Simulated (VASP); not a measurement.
# BaCaS2 (alpha-NaFeO2 type (invented)) (C2/m) in VASP: single point with PBE

Aim: the single point of BaCaS2 (alpha-NaFeO2 type (invented)) with PBE.

Everything below comes from runs of VASP 6.6.1. Logs are shortened: lines on timing, memory, paths and dates and some standing lists are left out, and cuts for length are marked.

## (1) The cell of the first run

It takes space group C2/m (No. 12, monoclinic). Conventional cell: a = 7.422 Å, b = 4.264 Å, c = 7.465 Å, α = 90.00°, β = 109.36°, γ = 90.00°. Within 3.9 Å of Ca (site symmetry 2/m) lie 6 S at 2.92 to 2.93 Å. Ba (site symmetry 2/m) has 6 S at 3.14 to 3.15 Å and 6 Ba at 4.26 to 4.28 Å and 6 Ca at 4.30 Å within 4.4 Å. Within 4.3 Å of S (site symmetry m) lie 3 Ca at 2.92 to 2.93 Å and 3 Ba at 3.14 to 3.15 Å and 9 S at 4.00 to 4.28 Å.

## (2) Single point, PBE (strain xx of -0.005, then relaxed in part)

Input file INCAR:

```
PREC = Accurate
ENCUT = 520
EDIFF = 1E-6
ISMEAR = 0
SIGMA = 0.01
LREAL = False
LASPH = True
NELM = 60
ALGO = Normal
ISIF = 2
LWAVE = False
LCHARG = False
GGA = PE
NBANDS = 24
```

Input file KPOINTS:

```
regular mesh
0
Gamma
  6 6 6
```

Input file POSCAR:

```
BaCaS2
1.0
    2.1318444955      1.2370061920      7.0428267119
   -2.1318444955      1.2370061920      7.0428267119
    0.0000000000     -2.4740118784      7.0428268008
Ca Ba S
1 1 2
Direct
    1.0000000000      0.0000000000      0.0000000000
    0.5000000000      0.5000000000      0.5000000000
    0.2591323991      0.2591323991      0.2582930384
    0.7408676009      0.7408676009      0.7417069616
```

Potentials or basis: VASP PAW PBE potentials, release 64 (Ca_sv, Ba_sv, S).

The run is started by

```sh
cat potpaw_PBE.64/Ca_sv/POTCAR potpaw_PBE.64/Ba_sv/POTCAR potpaw_PBE.64/S/POTCAR > POTCAR
mpirun -np 1 vasp_std > vasp.out
```

OUTCAR:

```text
PREC = Accurate
   ENCUT = 520
   EDIFF = 1E-6
   ISMEAR = 0
   LREAL = False
   LASPH = True
   NELM = 60
   ISIF = 2
   GGA = PE

 ion  position               nearest neighbor table
   1  0.000  0.000  0.000-   4 2.92   4 2.92   3 2.92   3 2.92   4 2.93   3 2.93
   2  0.500  0.500  0.500-   3 3.14   3 3.14   4 3.14   4 3.14   3 3.15   4 3.15
   3  0.259  0.259  0.258-   1 2.92   1 2.92   1 2.93   2 3.14   2 3.14   2 3.15
   4  0.741  0.741  0.742-   1 2.92   1 2.92   1 2.93   2 3.14   2 3.14   2 3.15

  LATTYP: Found a base centered monoclinic cell.
 ALAT       =     7.4220361408
 B/A-ratio  =     0.5744635178
 C/A-ratio  =     1.0057518610
 COS(beta)  =    -0.3314270113

  Lattice vectors:

 A1 = (   2.1318444955,   3.7110180704,  -0.0000000889)
 A2 = (  -2.1318444955,   3.7110180704,  -0.0000000889)
 A3 = (   0.0000000000,  -2.4740118784,   7.0428268008)

Analysis of symmetry for initial positions (statically):
=====================================================================
 Subroutine PRICEL returns:
 Original cell was already a primitive cell.

 Routine SETGRP: Setting up the symmetry group for a
 base centered monoclinic supercell.

 Subroutine GETGRP returns: Found  4 space group operations
 (whereof  4 operations were pure point group operations)
 out of a pool of  4 trial point group operations.

The static configuration has the point symmetry C_2h.

Analysis of symmetry for dynamics (positions and initial velocities):
=====================================================================
 Subroutine PRICEL returns:
 Original cell was already a primitive cell.

 Routine SETGRP: Setting up the symmetry group for a
 base centered monoclinic supercell.

 Subroutine GETGRP returns: Found  4 space group operations
 (whereof  4 operations were pure point group operations)
 out of a pool of  4 trial point group operations.

The dynamic configuration has the point symmetry C_2h.

 Subroutine INISYM returns: Found  4 space group operations
 (whereof  4 operations are pure point group operations),
 and found     1 'primitive' translations

----------------------------------------------------------------------------------------

                                     Primitive cell

  volume of cell :     111.4360

  direct lattice vectors                    reciprocal lattice vectors
     2.131844496  1.237006192  7.042826712     0.234538683  0.134733918  0.047329478
    -2.131844496  1.237006192  7.042826712    -0.234538683  0.134733918  0.047329478
[... 91 lines left out ...]
   EDIFFG = 0.1E-04   stopping-criterion for IOM
   NSW    =      0    number of steps for IOM
   IBRION =     -1    ionic relax: 0-MD 1-quasi-New 2-CG
   NFREE  =      0    steps in history (QN), initial steepest desc. (CG)
   ISIF   =      2    stress and relaxation
   ISYM   =      2    0-nonsym 1-usesym 2-fastsym
   POTIM  = 0.5000    time-step for ionic-motion
   TEBEG  =    0.0;   TEEND  =   0.0 temperature during run
   PSTRESS=    0.0 pullay stress
   NELECT =      32.0000    total number of electrons
   NUPDOWN=      -1.0000    fix difference up-down
   EMIN   =  10.00;   EMAX   =-10.00  energy-range for DOS
   EFERMI =   0.00;   METHOD = LEGACY
   ISMEAR =     0;   SIGMA  =   0.01  broadening in eV -4-tet -1-fermi 0-gaus
   EFERMI_NEDOS =   21; number of points for ismear=-14 and -15
   IALGO  =     38    algorithm
   IMIX   =      4    mixing-type and parameters
     AMIX     =   0.40;   BMIX     =  1.00
     AMIX_MAG =   1.60;   BMIX_MAG =  1.00
  volume/ion in A,a.u.               =      27.86       188.00
  Fermi-wavevector in a.u.,A,eV,Ry     =   1.080064  2.041026 15.871726  1.166539
  Thomas-Fermi vector in A             =   2.216046
   LORBIT       =      0    0 simple, 1 ext, 2 COOP (PROOUT), +10 PAW based schemes
   GGA     = PE    functional components
   LHFCALC =     F    Hartree Fock is set to
   AEXX    =    0.0000 exact exchange contribution
   IVDW    =     0    specifies the selected vdW correction
   LEPSILON=     F    determine dielectric tensor
   LRPA    =     F    only Hartree local field effects (RPA)
 non-spin polarized calculation
 Gauss-broadening in eV      SIGMA  =   0.01
  energy-cutoff  :      520.00
  volume of cell :      111.44
 maximum number of plane-waves:      3019
   NGX = 27   NGY = 27   NGZ = 27

 number of electron      31.9999998 magnetization

 Free energy of the ion-electron system (eV)
  ---------------------------------------------------
  ext. energy  EPLUGINS =         0.00000000
  ---------------------------------------------------
  free energy    TOTEN  =       -20.34870880 eV

  energy without entropy =      -20.34870880  energy(sigma->0) =      -20.34870880

 E-fermi :   2.1572     XC(G=0):  -8.9282

 val. band max:        2.0596407177   @ k =   0.0000   0.0000   0.0000
 cond. band min:       4.1156578407   @ k =   0.5000   0.0000   0.5000
 fundamental gap:      2.0560171230
 Fermi energy:         2.1571523038

 k-point     1 :       0.0000    0.0000    0.0000
  band No.  band energies     occupation
      1     -37.3327      2.00000
      2     -24.1366      2.00000
      3     -18.3887      2.00000
      4     -18.3082      2.00000
      5     -18.3077      2.00000
      6     -10.0722      2.00000
[... 637 lines left out ...]
     23       8.3384      0.00000
     24       8.5458      0.00000

 [... further k-points ...]

------------------------ aborting loop because EDIFF is reached ----------------------------------------

  FORCE on cell =-STRESS in cart. coord.  units (eV):
  Direction    XX          YY          ZZ          XY          YZ          ZX
  --------------------------------------------------------------------------------------
  -------------------------------------------------------------------------------------
  Total        0.6243193      0.4293882      0.4497196      0.0000000      0.0292162      0.0000000
  in kB        8.9761836      6.1735522      6.4658680      0.0000000      0.4200576      0.0000000
  external PRESSURE =       7.2052013 kB  Pullay stress =       0.0000000 kB

 VOLUME and BASIS-vectors are now :
 -----------------------------------------------------------------------------
  energy-cutoff  :      520.00
  volume of cell :      111.44
      direct lattice vectors                 reciprocal lattice vectors
     2.131844496  1.237006192  7.042826712     0.234538683  0.134733918  0.047329478
    -2.131844496  1.237006192  7.042826712    -0.234538683  0.134733918  0.047329478
     0.000000000 -2.474011878  7.042826801     0.000000000 -0.269467832  0.047329487

 POSITION                                       TOTAL-FORCE (eV/Angst)
 -----------------------------------------------------------------------------------
      0.00000      0.00000      0.00000         0.000000      0.000000      0.000000
      0.00000      0.00000     10.56424        -0.000000      0.000000      0.000000
      0.00000      0.00208      5.46916         0.000000      0.000458      0.066739
      0.00000     -0.00208     15.65932         0.000000     -0.000458     -0.066739
 -----------------------------------------------------------------------------------
    total drift:                               -0.000000     -0.000000      0.000000

  FREE ENERGIE OF THE ION-ELECTRON SYSTEM (eV)
  ---------------------------------------------------
  free  energy   TOTEN  =       -20.3487088043 eV

  energy  without entropy=      -20.3487088043  energy(sigma->0) =      -20.34870880
```

OSZICAR:

```text
N       E                     dE             d eps       ncg     rms          rms(c)
DAV:   1     0.238348611457E+03    0.23835E+03   -0.14272E+04  3264   0.120E+03
DAV:   2    -0.445774912626E+01   -0.24281E+03   -0.23057E+03  4104   0.273E+02
DAV:   3    -0.203741156289E+02   -0.15916E+02   -0.15791E+02  4864   0.686E+01
DAV:   4    -0.210739404078E+02   -0.69982E+00   -0.69883E+00  5328   0.126E+01
DAV:   5    -0.210868069700E+02   -0.12867E-01   -0.12865E-01  4496   0.174E+00    0.724E+00
DAV:   6    -0.203246697297E+02    0.76214E+00   -0.17822E+00  4144   0.555E+00    0.474E+00
DAV:   7    -0.203319372895E+02   -0.72676E-02   -0.59121E-01  4872   0.324E+00    0.263E+00
DAV:   8    -0.203437985462E+02   -0.11861E-01   -0.62090E-02  4048   0.136E+00    0.832E-01
DAV:   9    -0.203477469375E+02   -0.39484E-02   -0.99274E-03  4328   0.596E-01    0.178E-01
DAV:  10    -0.203483759858E+02   -0.62905E-03   -0.12323E-03  4656   0.178E-01    0.799E-02
DAV:  11    -0.203486770943E+02   -0.30111E-03   -0.32872E-04  4296   0.104E-01    0.521E-02
DAV:  12    -0.203487040608E+02   -0.26967E-04   -0.28361E-05  5144   0.292E-02    0.273E-02
DAV:  13    -0.203487087837E+02   -0.47228E-05   -0.18647E-05  4224   0.220E-02    0.567E-03
DAV:  14    -0.203487088043E+02   -0.20667E-07   -0.11989E-06  3160   0.678E-03
   1 F= -.20348709E+02 E0= -.20348709E+02  d E =-.132446E-45
```

stdout:

```text
POSCAR found type information on POSCAR CaBaS
 POSCAR found :  3 types and       4 ions
 scaLAPACK will be used
 LDA part: xc-table for (Slater+PW92), standard interpolation
 POSCAR, INCAR and KPOINTS ok, starting setup
 FFT: planning ... GRIDC
 FFT: planning ... GRID_SOFT
 FFT: planning ... GRID
 WAVECAR not read
 entering main loop
```

It took 8.4 min on 1 thread of Intel Xeon Platinum 8259CL at 2.50GHz (Skylake/Cascade Lake), shared host; peak memory 0.53 GiB.

What came out:

```
Free energy            : -20.3487 eV
Pressure               : 0.7 GPa
Largest force          : 0.067 eV/Å
Band gap on the k mesh : 2.06 eV (least direct gap 2.51 eV)
```

Forces in eV/Å, atoms in the order of the input:
```
Ca   0.000  0.000  0.000
Ba   0.000  0.000  0.000
S    0.000  0.000  0.067
S    0.000  0.000 -0.067
```

Caveat: the cell differs from its parent crystal (strain xx of -0.005, then relaxed in part); spin-orbit coupling is left out, which moves the levels of the heavy elements. A k mesh can miss the band edges.
